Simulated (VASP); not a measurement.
# CsZn4As3 (P1) in VASP: single point with PBEsol

Aim: the single point of CsZn4As3 with PBEsol.

Program: VASP 6.6.1. These are calculated values, not measurements. Logs are shortened: lines on timing, memory, paths and dates and some standing lists are left out, and cuts for length are marked.

### Step 1. The cell of the first run

The typed cell holds 8 atoms: a = 4.145 Å, b = 4.145 Å, c = 10.290 Å, α = 90.00°, β = 90.00°, γ = 90.00°.

### Step 2. Single point, PBEsol

The input, INCAR:

```
SYSTEM = CsZn4As3
PREC = Accurate ; ENCUT = 400
EDIFF = 1E-6 ; ISMEAR = -1
SIGMA = 0.1 ; LREAL = .FALSE.
LASPH = .TRUE. ; NELM = 120
ALGO = Normal ; ISIF = 2
LWAVE = .FALSE. ; LCHARG = .FALSE.
GGA = PS ; NBANDS = 46
GGA_COMPAT = .FALSE.
```

The input, KPOINTS:

```
regular mesh
0
G
  4 4 2
  0 0 0
```

The input, POSCAR:

```
CsZn4As3
1.0
    4.1453360000      0.0000000000      0.0000000000
    0.0000000000      4.1453360000      0.0000000000
    0.0000000000      0.0000000000     10.2903000000
Cs Zn As
1 4 3
Direct
    0.0032296538     -0.0029857652      0.4989739852
    0.0122187924      0.4867996225      0.1596977736
    0.5164606681     -0.0057305367      0.1472733545
   -0.0164604269      0.4938603288      0.8397102125
    0.4503302024      0.0071557529      0.8429443262
    0.5295802319      0.5187953401      0.2947752738
    0.4967023180      0.5002820037      0.7141638242
   -0.0140823325      0.0126264795      0.0031601605
```

Potentials or basis: VASP PAW PBE potentials, release 64 (Cs_sv, Zn, As).

Command:

```bash
> cat potpaw_PBE.64/Cs_sv/POTCAR potpaw_PBE.64/Zn/POTCAR potpaw_PBE.64/As/POTCAR > POTCAR
> mpirun -np 1 vasp_std > vasp.out
```

OUTCAR:

```text
SYSTEM = CsZn4As3
   PREC = Accurate
   ENCUT = 400
   EDIFF = 1E-6
   ISMEAR = -1
   LREAL = .FALSE.
   LASPH = .TRUE.
   NELM = 120
   ISIF = 2
   GGA = PS

 ion  position               nearest neighbor table
   1  0.003  0.997  0.499-
   2  0.012  0.487  0.160-   6 2.44   8 2.54   6 2.56   8 2.71   3 2.90   3 2.92   3 2.94   3 2.97

   3  0.516  0.994  0.147-   8 2.45   6 2.49   6 2.65   8 2.65   2 2.90   2 2.92   2 2.94   2 2.97

   4  0.984  0.494  0.840-   7 2.40   7 2.49   8 2.61   8 2.73   5 2.80   5 2.88   5 2.99
   5  0.450  0.007  0.843-   7 2.44   7 2.49   8 2.53   8 2.77   4 2.80   4 2.88   4 2.99
   6  0.530  0.519  0.295-   2 2.44   3 2.49   2 2.56   3 2.65
   7  0.497  0.500  0.714-   4 2.40   5 2.44   4 2.49   5 2.49
   8  0.986  0.013  0.003-   3 2.45   5 2.53   2 2.54   4 2.61   3 2.65   2 2.71   4 2.73   5 2.77

  LATTYP: Found a simple tetragonal cell.
 ALAT       =     4.1453360000
 C/A-ratio  =     2.4823801979

  Lattice vectors:

 A1 = (   4.1453360000,   0.0000000000,   0.0000000000)
 A2 = (   0.0000000000,   4.1453360000,   0.0000000000)
 A3 = (   0.0000000000,   0.0000000000,  10.2903000000)

Analysis of symmetry for initial positions (statically):
=====================================================================
 Subroutine PRICEL returns:
 Original cell was already a primitive cell.

 Routine SETGRP: Setting up the symmetry group for a
 simple tetragonal supercell.

 Subroutine GETGRP returns: Found  1 space group operations
 (whereof  1 operations were pure point group operations)
 out of a pool of 16 trial point group operations.

The static configuration has the point symmetry C_1 .

Analysis of symmetry for dynamics (positions and initial velocities):
=====================================================================
 Subroutine PRICEL returns:
 Original cell was already a primitive cell.

 Routine SETGRP: Setting up the symmetry group for a
 simple tetragonal supercell.

 Subroutine GETGRP returns: Found  1 space group operations
 (whereof  1 operations were pure point group operations)
 out of a pool of 16 trial point group operations.

The dynamic configuration has the point symmetry C_1 .

 Subroutine INISYM returns: Found  1 space group operations
 (whereof  1 operations are pure point group operations),
 and found     1 'primitive' translations

[... 101 lines left out ...]
   EDIFF  = 0.1E-05   stopping-criterion for ELM
   LREAL  =      F    real-space projection
   EDIFFG = 0.1E-04   stopping-criterion for IOM
   NSW    =      0    number of steps for IOM
   IBRION =     -1    ionic relax: 0-MD 1-quasi-New 2-CG
   NFREE  =      0    steps in history (QN), initial steepest desc. (CG)
   ISIF   =      2    stress and relaxation
   ISYM   =      2    0-nonsym 1-usesym 2-fastsym
   POTIM  = 0.5000    time-step for ionic-motion
   TEBEG  =    0.0;   TEEND  =   0.0 temperature during run
   PSTRESS=    0.0 pullay stress
   NELECT =      72.0000    total number of electrons
   NUPDOWN=      -1.0000    fix difference up-down
   EMIN   =  10.00;   EMAX   =-10.00  energy-range for DOS
   EFERMI =   0.00;   METHOD = LEGACY
   ISMEAR =    -1;   SIGMA  =   0.10  broadening in eV -4-tet -1-fermi 0-gaus
   EFERMI_NEDOS =   21; number of points for ismear=-14 and -15
   IALGO  =     38    algorithm
   IMIX   =      4    mixing-type and parameters
     AMIX     =   0.40;   BMIX     =  1.00
     AMIX_MAG =   1.60;   BMIX_MAG =  1.00
  volume/ion in A,a.u.               =      22.10       149.16
  Fermi-wavevector in a.u.,A,eV,Ry     =   1.213398  2.292989 20.032319  1.472334
  Thomas-Fermi vector in A             =   2.348851
   LORBIT       =      0    0 simple, 1 ext, 2 COOP (PROOUT), +10 PAW based schemes
   GGA     = PS    functional components
   LHFCALC =     F    Hartree Fock is set to
   AEXX    =    0.0000 exact exchange contribution
   IVDW    =     0    specifies the selected vdW correction
   LEPSILON=     F    determine dielectric tensor
   LRPA    =     F    only Hartree local field effects (RPA)
 non-spin polarized calculation
  energy-cutoff  :      400.00
  volume of cell :      176.83
 maximum number of plane-waves:      3257
   NGX = 13   NGY = 13   NGZ = 33

 number of electron      72.0000000 magnetization

 Free energy of the ion-electron system (eV)
  ---------------------------------------------------
  ext. energy  EPLUGINS =         0.00000000
  ---------------------------------------------------
  free energy    TOTEN  =       -24.46643849 eV

  energy without entropy =      -24.43729996  energy(sigma->0) =      -24.45186923

 E-fermi :   3.2704     XC(G=0):  -9.9871

 val. band max:        3.2218571417   @ k =   0.0000   0.0000   0.5000
 cond. band min:       3.2988706774   @ k =   0.0000   0.0000   0.0000
 fundamental gap:      0.0770135357
 Fermi energy:         3.2703986803

 k-point     1 :       0.0000    0.0000    0.0000
  band No.  band energies     occupation
      1     -18.9126      2.00000
      2      -9.4248      2.00000
      3      -8.5731      2.00000
      4      -7.7908      2.00000
      5      -5.6837      2.00000
      6      -5.4268      2.00000
[... 969 lines left out ...]
     45      10.7632      0.00000
     46      10.7802      0.00000

------------------------ aborting loop because EDIFF is reached ----------------------------------------

  FORCE on cell =-STRESS in cart. coord.  units (eV):
  Direction    XX          YY          ZZ          XY          YZ          ZX
  --------------------------------------------------------------------------------------
  -------------------------------------------------------------------------------------
  Total        2.0582631      0.6528202      0.4016399     -0.0128320     -0.4510760     -0.8518658
  in kB       18.6493613      5.9150264      3.6391493     -0.1162674     -4.0870764     -7.7185236
  external PRESSURE =       9.4011790 kB  Pullay stress =       0.0000000 kB

 VOLUME and BASIS-vectors are now :
 -----------------------------------------------------------------------------
  energy-cutoff  :      400.00
  volume of cell :      176.83
      direct lattice vectors                 reciprocal lattice vectors
     4.145336000  0.000000000  0.000000000     0.241234969  0.000000000  0.000000000
     0.000000000  4.145336000  0.000000000     0.000000000  0.241234969  0.000000000
     0.000000000  0.000000000 10.290300000     0.000000000  0.000000000  0.097178897

 POSITION                                       TOTAL-FORCE (eV/Angst)
 -----------------------------------------------------------------------------------
      0.01339      4.13296      5.13459         0.050130      0.064057     -0.008125
      0.05065      2.01795      1.64334         0.393525      0.140167      0.111581
      2.14090      4.12158      1.51549        -0.481990      0.210265      0.541628
      4.07710      2.04722      8.64087         0.183647      0.086850      0.431027
      1.86677      0.02966      8.67415         0.285021     -0.226204      0.128743
      2.19529      2.15058      3.03333        -0.391397     -0.317690     -0.529929
      2.05900      2.07384      7.34896        -0.188007      0.192214     -0.323850
      4.08696      0.05234      0.03252         0.149071     -0.149659     -0.351075
 -----------------------------------------------------------------------------------
    total drift:                                0.000158     -0.001544      0.000107

  FREE ENERGIE OF THE ION-ELECTRON SYSTEM (eV)
  ---------------------------------------------------
  free  energy   TOTEN  =       -24.4664384867 eV

  energy  without entropy=      -24.4372999641  energy(sigma->0) =      -24.45186923
```

Wall time 1.9 min (1 thread of Intel Xeon 8481C, shared host); peak memory 0.28 GiB.

What came out:

| Quantity | Value |
| --- | --- |
| Free energy | -24.4664 eV |
| Pressure | 0.9 GPa |
| Largest force | 0.755 eV/Å |
| Band gap on the k mesh | 0.01 eV (least direct gap 0.09 eV) |

Forces on the atoms (eV/Å):
```
Cs   0.050  0.064 -0.008
Zn   0.394  0.140  0.112
Zn  -0.482  0.210  0.542
Zn   0.184  0.087  0.431
Zn   0.285 -0.226  0.129
As  -0.391 -0.318 -0.530
As  -0.188  0.192 -0.324
As   0.149 -0.150 -0.351
```

Caveat: the smearing spreads over this small gap; semilocal functionals underestimate gaps, and a narrow one can read as zero; the PAW data sets were made with another functional, which shifts forces and pressure a little; spin-orbit coupling is left out, which moves the levels of the heavy elements. A k mesh can miss the band edges.

The gap in the log of VASP goes by the Fermi energy; the results here count the filled bands.